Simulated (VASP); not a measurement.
Here is the system:

```
CELL_PARAMETERS angstrom
      4.86130     0.00000     0.00000
     -2.43065     4.21001     0.00000
      0.00000     0.00000     6.20180
ATOMIC_POSITIONS crystal
  Mg 0.33333 0.66667 0.25000
  Mg 0.66667 0.33333 0.75000
  Te 0.33333 0.66667 0.75000
  Te 0.66667 0.33333 0.25000
```

Computed with r2SCAN meta-GGA, VASP's PBE PAW potentials (set 64) (plane waves; VASP). Numerical set-up: 400 eV cut-off, 6×6×4 Γ-centred mesh, tetrahedra with Blöchl corrections, potentials Mg Te.

The cores are frozen, which limits the accuracy of field gradients.

Problem. Give the principal components of the electric field gradient (V/Å²) and the asymmetry η at each nucleus.

Solution. 
```json
[
 {"atom": "Mg1", "Vxx": "-4.7", "Vyy": "-4.7", "Vzz": "9.4", "η": "0.00"},
 {"atom": "Mg2", "Vxx": "-4.7", "Vyy": "-4.7", "Vzz": "9.4", "η": "0.00"},
 {"atom": "Te3", "Vxx": "31.6", "Vyy": "31.6", "Vzz": "-63.2", "η": "0.00"},
 {"atom": "Te4", "Vxx": "31.6", "Vyy": "31.6", "Vzz": "-63.2", "η": "0.00"}
]
```

The structure was generated: MgTe was put into the h-BN type (P6_3/mmc), which need not be its known phase. It was relaxed first, which changed the volume by -38 %.
